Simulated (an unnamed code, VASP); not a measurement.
# BAs (honeycomb BAs bilayer, AB): VASP beside the unnamed code

Wanted: the spread between two codes on one cell, functional and k mesh. Of the first pair: The structure shown is the start of the unnamed-code relaxation below; VASP solves that cell, so the two are compared at the walk's first step.

Main program and level: unnamed code; plane waves, with VASP 6.6.1 beside it; PBE with D3(BJ).

**1. Starting point**

The cell holds 4 atoms: 2 As and 2 B. Its edges and angles: a = 3.390 Å, b = 3.390 Å, c = 37.000 Å, α = 90.0°, β = 90.0°, γ = 120.0°. Vacuum lies along c.

**2. The unnamed code: relaxation, PBE with D3(BJ)**

The unnamed code runs on its default PAW (the set named soft_2) files.

The two programs are compared at the cell with which this relaxation starts, whose forces are those of its first step.

Input file input.yaml:

```yaml
crystal:
  lattice:
    - [3.39, 0.0, 0.0]
    - [-1.695, 2.9358261188, 0.0]
    - [0.0, 0.0, 36.9999999988]
  atoms:
    - { symbol: As, position: [0.6666666667, 0.3333333333, 0.4594594595] }
    - { symbol: B, position: [0.3333333333, 0.6666666667, 0.4594594595] }
    - { symbol: As, position: [0.0, 0.0, 0.5405405405] }
    - { symbol: B, position: [0.6666666667, 0.3333333333, 0.5405405405] }
  periodic: [true, true, false]
kpoints:
  mp_grid: { grid: [12, 12, 1] }
hamiltonian:
  xc: pbe
  dispersion: d3bj
scf:
  occupations: { method: fermi_dirac, width: 0.05 }
  convergence: { dr2_threshold: 1.0e-09 }
relax:
  f_tol: 0.004
  max_steps: 90
  cell: {}
output:
  write_potential: true
  write_density: true
  volumetric_format: npy
```

Launch:

```sh
$ dft run input.yaml --threads 4 --pin off --max-ram 8192MiB --backend cpu --events-out ev --progress --plain --runs-dir out
```

Numbers of over 12 decimals in the logs are rounded to 6 here.

Output:

```text
Warning: relax.cell: scf.convergence.dr2_threshold = 1e-9 eV is looser than the 2.36686390645e-10 eV advised for a relaxation that steers and ends on the stress (1e-10 eV for each atom of the cell: 4, times the square of relax.cell.stress_2d_tol = 0.05 N/m over 13.0 Å (the atoms' height at the walk's start and 5 Å past either face), 3.846e-2 GPa, over a crystal's default 0.05). What an SCF threshold leaves in a stress goes as its square root, and in the free energy as the threshold itself, and one threshold admits the most on a small cell: [figures from the program's tests cut] Set scf.convergence.dr2_threshold to 2.36686390645e-10 eV or tighter. [rest of the remark cut]
Engine: dft, x86_64-unknown-linux-gnu
Pseudopotentials: kind: paw
Pseudopotential: As, paw, valence charge 15, recommended cutoff 420 eV (normal), As.paw
Pseudopotential: B, paw, valence charge 3, recommended cutoff 420 eV (normal), B.paw
Functional definition: PBE
  parameter kappa = 0.804
  parameter beta = 0.066725
  exchange = pbe_x(kappa = kappa, mu = beta*pi^2/3)
  correlation = pbe_c(beta = beta)
Crystal: 4 atoms, lattice volume = 368.241 Å³
Basis set: ecut = 420 eV, 7227 PW (Γ), exchange–correlation on 48×48×500 points (8 copies of the dense FFT grid, shifted against one another)
Bands: 22, of which v1, the nominal top of the filled ones, is band 18 counted from 1 (17 counted from 0)
Symmetry: 6 space group operations
Space group: P3m1 (ITA 156), of the structure as read, at distance tolerance 7.2e-5 Å
k-points: 19 of 144 (time reversal used)
Non-local potential: As, projectors of the file, l = 0: 2, l = 1: 2, l = 2: 3, l = 3: 1
Non-local potential: B, projectors of the file, l = 0: 2, l = 1: 2, l = 2: 1
PAW form: soft (Blöchl's): semilocal exchange-correlation on the pseudo side does not see the compensation charge
PAW one-centre angular grid: As, 590 points (default); XC on 64 Gauss nodes
PAW one-centre angular grid: B, 110 points (default); XC on 64 Gauss nodes
Initial density: superposition of atomic densities (neutral atoms: chi_scale 0, normalization atom), corrected by the library's trained network
Initial wavefunctions: pseudopotential atomic-orbital guess
Functional: x = pbe(κ = 0.804, μ = 0.219515), c = pbe(β = 0.066725)
SCF iter   1: F=—  HF=-10023.225529 eV  |F-HF|=—  |Δ(HF+E_count)|=         —  Δρ=1.75e-3  dr2=2.62e-2  ethr=1.77e-3  ⟨swp⟩=11.2  Hψ=2825  notcnv=0
preconditioner: auto → Resta (q_TF=auto, 1.852 Å⁻¹)  ε∞=1.7  [insulator: Δε(μ)=0.640 eV  Ē_g=9.556 eV  σ=0.050 eV  W_gap=0.99  n_scr=20 (ndim 8)  ℏωp=7.7 eV  f_vac=0.800  D(μ)=0.01/eV (n_scr^D=0)  ε∞_Penn≈1.7  vacuum switching on, ρ_ref=6.6e-3 e/Å³]
SCF iter   2: F=—  HF=-10023.221338 eV  |F-HF|=—  |Δ(HF+E_count)|=   4.19e-3  Δρ=8.17e-4  dr2=1.88e-2  ethr=7.29e-5  ⟨swp⟩=4.3  Hψ=1099  notcnv=0
SCF iter   3: F=—  HF=-10023.219912 eV  |F-HF|=—  |Δ(HF+E_count)|=   1.43e-3  Δρ=4.98e-4  dr2=4.96e-3  ethr=5.23e-5  ⟨swp⟩=2.8  Hψ=678  notcnv=0
SCF iter   4: F=—  HF=-10023.219603 eV  |F-HF|=—  |Δ(HF+E_count)|=   3.09e-4  Δρ=2.74e-4  dr2=4.82e-4  ethr=1.38e-5  ⟨swp⟩=2.5  Hψ=535  notcnv=0
SCF iter   5: F=—  HF=-10023.219704 eV  |F-HF|=—  |Δ(HF+E_count)|=   1.01e-4  Δρ=7.74e-5  dr2=2.54e-5  ethr=1.34e-6  ⟨swp⟩=2.9  Hψ=638  notcnv=0  defer=1
SCF iter   6: F=—  HF=-10023.219730 eV  |F-HF|=—  |Δ(HF+E_count)|=   2.69e-5  Δρ=1.60e-5  dr2=9.85e-7  ethr=7.05e-8  ⟨swp⟩=3.1  Hψ=814  notcnv=0
SCF iter   7: F=—  HF=-10023.219695 eV  |F-HF|=—  |Δ(HF+E_count)|=   3.52e-5  Δρ=4.63e-6  dr2=1.34e-7  ethr=2.74e-9  ⟨swp⟩=3.5  Hψ=889  notcnv=0
SCF iter   8: F=—  HF=-10023.219695 eV  |F-HF|=—  |Δ(HF+E_count)|=   5.45e-8  Δρ=1.63e-6  dr2=8.01e-9  ethr=3.72e-10  ⟨swp⟩=3.1  Hψ=900  notcnv=0
SCF iter   9: F=-10023.219695 eV  HF=-10023.219695 eV  |F-HF|=5.02e-9  |Δ(HF+E_count)|=   3.10e-8  Δρ=2.89e-7  dr2=3.86e-10  ethr=2.78e-12  ⟨swp⟩=12.2  Hψ=3186  notcnv=0
SCF 1 converged in 9 iterations: F = -10023.219695 eV  dr2 = 3.86e-10
  greatest PAW one-centre occupation: 0.999 electrons in one spin orbital (limit 2), on the As atom at site 0 (counted from 0), in its partial waves of l = 2
relax step   1: F+E_penalty+E_count = -10023.21969535 eV  Δ(F+E_penalty+E_count) = +0.000e0 eV  max|allowed force component| = 6.764e-1 eV/Å  Δτ_max = 0.0000 Å  P = -1.659 N/m  Ω = 368.241 Å³  fix = [c, alpha, beta]  reactions: c +0.000 N/m  (9 SCF iters, accepted)
[...]
relax step   6: F+E_penalty+E_count = -10023.40313930 eV  Δ(F+E_penalty+E_count) = -4.065e-4 eV  max|allowed force component| = 2.623e-3 eV/Å  Δτ_max = 0.0281 Å  P = -0.010 N/m  Ω = 364.195 Å³  energy of the carried Pulay correction = +3.842e-4 eV  fix = [c, alpha, beta]  reactions: c -0.000 N/m  (8 SCF iters, accepted)
[...]
relax step   7: F+E_penalty+E_count = -10023.40315745 eV  Δ(F+E_penalty+E_count) = -1.815e-5 eV  max|allowed force component| = 6.838e-4 eV/Å  Δτ_max = 0.0068 Å  P = +0.002 N/m  Ω = 364.174 Å³  energy of the carried Pulay correction = +3.863e-4 eV  fix = [c, alpha, beta]  reactions: c +0.000 N/m  (7 SCF iters, accepted)
[...]
relax step   8: F+E_penalty+E_count = -10023.40280651 eV  Δ(F+E_penalty+E_count) = +3.509e-4 eV  max|allowed force component| = 6.930e-4 eV/Å  Δτ_max = 0.0000 Å  P = -0.003 N/m  Ω = 364.174 Å³  fix = [c, alpha, beta]  reactions: c -0.000 N/m  stress off target by 3.11e-3 N/m on what of the cell is left free  SCF on the basis re-selected at this cell (its energy is not comparable with the rows above)  (4 SCF iters)
basis re-selected at this cell: Δ(F+E_penalty+E_count) = +3.509e-4 eV, ΔP = -0.005 N/m vs the last step (what re-selecting the basis moved, of the pressure what is left beyond the Pulay correction that the steps carried, after the strain that the cell walked since its last selection, with what the two solves' SCF thresholds leave and, on support functions, any second-order correction that the steps lacked; it is no m [...]
SCF converged after 4 iterations
Free energy (F): -10023.402807 eV
Harris-Foulkes:  -10023.402807 eV  (|F-HF|=2.00e-11)
Internal energy: -10023.402770 eV  (E = F + TS)
E sigma→0 (E₀):  -10023.402788 eV
Entropy (-TS):   -0.000036 eV (-0.009 meV/atom)
Fermi energy:    -4.610450 eV
--- Per-component energies (eV) ---
  E_band       = -985.076565
  E_kinetic    = 299.665209
  E_local      = -88766.737335  (includes V_loc(G=0)·N_el)
  E_nonlocal   = -1315.084655
  E_hartree    = 44286.934898
  E_xc         = -219.940864
  E_vxc        = -231.219448  (∫ρ·V_xc dr)
  E_paw        = -3830.300609  (= ΣΔE_a)
  E_vpaw       = 454.429832  (= ΣTr[D̂ρ^β])
  E_aug_tail   = 0.000008  (compensation charges beyond the density's cutoff)
  E_ewald      = 39522.811861
  E_disp       = -0.751283  (pairwise vdW)
  E_smearing   = -0.000036  (= −TS)
  E_closure    = -0.000000  (closes the sum)
  Σ components = -10023.402807   (vs F -10023.402807, Δ=0.00e0)
--- Forces (eV/Å), atoms counted from 1 ---
  atom   1  As    -0.00000000     0.00000000    -0.00013209
  atom   2  B     -0.00000000    -0.00000000    -0.00013108
  atom   3  As    -0.00000000     0.00000000     0.00069077
  atom   4  B      0.00000000    -0.00000000    -0.00043642
  max |Σ_I F_I| component: 8.82e-6 eV/Å
--- 2D stress c σ (N/m, compression-positive) ---
       -0.003105      -0.000000       0.000000
       -0.000000      -0.003105       0.000000
        0.000000       0.000000      -0.000000
  P = ½ c Tr σ = -0.0031 N/m
--- Band table (eV; the first three rows and the last of 19) ---
  k-point 0: bands = [... 14 lower, -6.5218, -6.5218, -6.3860, -6.3860, -1.2485, -1.1502, -0.9267, -0.5695]
  k-point 1: bands = [... 14 lower, -7.1639, -7.0148, -6.7386, -6.5945, -1.1176, -1.0190, -0.8089, -0.4574]
  k-point 2: bands = [... 14 lower, -8.3859, -7.7372, -7.2374, -7.0806, -1.3673, -1.1157, -0.7204, -0.1235]
  k-point 18: bands = [... 14 lower, -11.0356, -10.9000, -5.3746, -4.9395, -4.2904, -3.7647, 1.1967, 1.5938]
  the weakly bound empty levels are not read free of the cell's end (no_gap_told)
--- Relaxed structure (7 steps of the walk, 7 accepted, 1 SCFs on fresh bases) ---
  F+E_penalty+E_count = -10023.40280651 eV   max|allowed force component| = 6.930e-4 eV/Å   (the final SCF, on the basis selected at the relaxed cell)
  cell:  # Å, volume = 364.1738 Å³
    - [3.371228, 0.0, 0]
    - [-1.685614, 2.919569, 0]
    - [0, 0, 36.9999999988]
  atoms:
    - { symbol: As, position: [0.666667, 0.333333, 0.451802] }
    - { symbol: B, position: [0.333333, 0.666667, 0.450448] }
    - { symbol: As, position: [1.7347234758152478e-17, -9.25185853848912e-17, 0.549527] }
    - { symbol: B, position: [0.666667, 0.333333, 0.548223] }
```

The job ended after 18 s (4 threads of AMD EPYC 9R14 (Zen 4), shared host; peak memory 0.73 GiB).

Reading the cycles: dr2 is the Hartree energy of the density residual (eV), the measure of convergence; HF is the Harris–Foulkes estimate of the energy, which meets the free energy F at convergence.

**3. VASP: single point, PBE with D3(BJ), start cell, pair 1**

The same cell, functional, mesh and smearing now go to VASP, with its own data sets.

Lines of VASP's logs that name or quote its potential files are left out.

Input file INCAR:

```
SYSTEM = BAs
PREC = Accurate
ENCUT = 420
EDIFF = 1E-06
NELM = 120
ISMEAR = -1
SIGMA = 0.05
LREAL = .FALSE.
ALGO = Normal
GGA = PE
IVDW = 12
NBANDS = 14
LORBIT = 11
LWAVE = .FALSE.
LCHARG = .FALSE.
ISIF = 2
LDIPOL = .TRUE.
IDIPOL = 3
DIPOL = 0.5 0.5 0.5
LVHAR = .TRUE.
LASPH = .TRUE.
GGA_COMPAT = .FALSE.
EFERMI = MIDGAP
NELMDL = -8
```

Input file POSCAR:

```
BAs
1.0
    3.3900000000      0.0000000000      0.0000000000
   -1.6950000000      2.9358260000      0.0000000000
    0.0000000000      0.0000000000     37.0000000000
As B
2 2
Direct
    0.6666667234      0.3333334469      0.4594594595
    0.0000000567      0.0000001136      0.5405405405
    0.3333333901      0.6666667802      0.4594594595
    0.6666667234      0.3333334469      0.5405405405
```

Input file KPOINTS:

```
Automatic mesh
0
Gamma
12 12 1
0 0 0
```

The projector-augmented-wave data sets are As and B (PBE family, release 64).

Launch:

```sh
$ mpirun -np 1 vasp_std
```

Output:

```text
[banner, memory and clock lines left out]
running    1 mpi-ranks, on    1 nodes
 distrk:  each k-point on    1 cores,    1 groups
 distr:  one band on    1 cores,    1 groups

 POSCAR found type information on POSCAR AsB
 POSCAR found :  2 types and       4 ions
 LDA part: xc-table for (Slater+PW92), standard interpolation
 POSCAR, INCAR and KPOINTS ok, starting setup
 FFT: planning ... GRIDC
 FFT: planning ... GRID_SOFT
 FFT: planning ... GRID
 WAVECAR not read
 entering main loop
       N       E                     dE             d eps       ncg     rms          rms(c)
DAV:   1     0.112115899538E+03    0.11212E+03   -0.40550E+03   532   0.637E+02
DAV:   2    -0.848054324792E+01   -0.12060E+03   -0.11072E+03   922   0.131E+02
DAV:   3    -0.219042104571E+02   -0.13424E+02   -0.13274E+02   682   0.591E+01
DAV:   4    -0.222459110510E+02   -0.34170E+00   -0.33999E+00   732   0.111E+01
DAV:   5    -0.222555356959E+02   -0.96246E-02   -0.96164E-02   692   0.174E+00
DAV:   6    -0.222559049175E+02   -0.36922E-03   -0.36882E-03   762   0.336E-01
DAV:   7    -0.222559188662E+02   -0.13949E-04   -0.13948E-04   736   0.603E-02
DAV:   8    -0.222559196523E+02   -0.78612E-06   -0.78562E-06   728   0.134E-02    0.696E+00
DAV:   9    -0.211401305364E+02    0.11158E+01   -0.20626E+00   706   0.848E+00    0.348E+00
DAV:  10    -0.210154969648E+02    0.12463E+00   -0.27749E-01   744   0.387E+00    0.158E+00
DAV:  11    -0.209862374828E+02    0.29259E-01   -0.12820E-01   718   0.203E+00    0.333E-01
DAV:  12    -0.209850556503E+02    0.11818E-02   -0.36995E-03   722   0.477E-01    0.235E-01
DAV:  13    -0.209840108446E+02    0.10448E-02   -0.19533E-03   718   0.291E-01    0.643E-02
DAV:  14    -0.209835943079E+02    0.41654E-03   -0.46903E-04   708   0.124E-01    0.673E-02
[...]
DAV:  19    -0.209842864867E+02   -0.74174E-04   -0.31166E-06   694   0.919E-03    0.236E-03
DAV:  20    -0.209843605192E+02   -0.74032E-04   -0.15707E-06   594   0.484E-03    0.185E-03
DAV:  21    -0.209843850025E+02   -0.24483E-04   -0.96949E-07   608   0.430E-03    0.146E-03
DAV:  22    -0.209844038299E+02   -0.18827E-04   -0.35430E-07   560   0.276E-03    0.509E-04
DAV:  23    -0.209844147801E+02   -0.10950E-04   -0.29518E-07   534   0.208E-03    0.765E-04
DAV:  24    -0.209844193322E+02   -0.45521E-05   -0.11550E-07   518   0.137E-03    0.509E-04
DAV:  25    -0.209844216409E+02   -0.23087E-05   -0.44756E-08   488   0.625E-04    0.700E-05
DAV:  26    -0.209844225246E+02   -0.88366E-06   -0.17396E-08   488   0.354E-04
   1 F= -.21818747E+02 E0= -.21818675E+02  d E =-.143991E-03
```

[end of part 1 of 2]

[Lines on the potential files, build, host, timing and source positions are cut from VASP's logs without a mark.]

[Logs are printed without paths, hosts, clocks, repeated set-up lines and the standing remarks that a program may print on its own settings, such as how far it seeks lower states.]

[Hosts, paths, dates, database ids (printed as entryN), source tags and the programs' standing remarks are cut or masked in the printed files.]

[VASP runs that did not converge can be left out without a line of their own.]
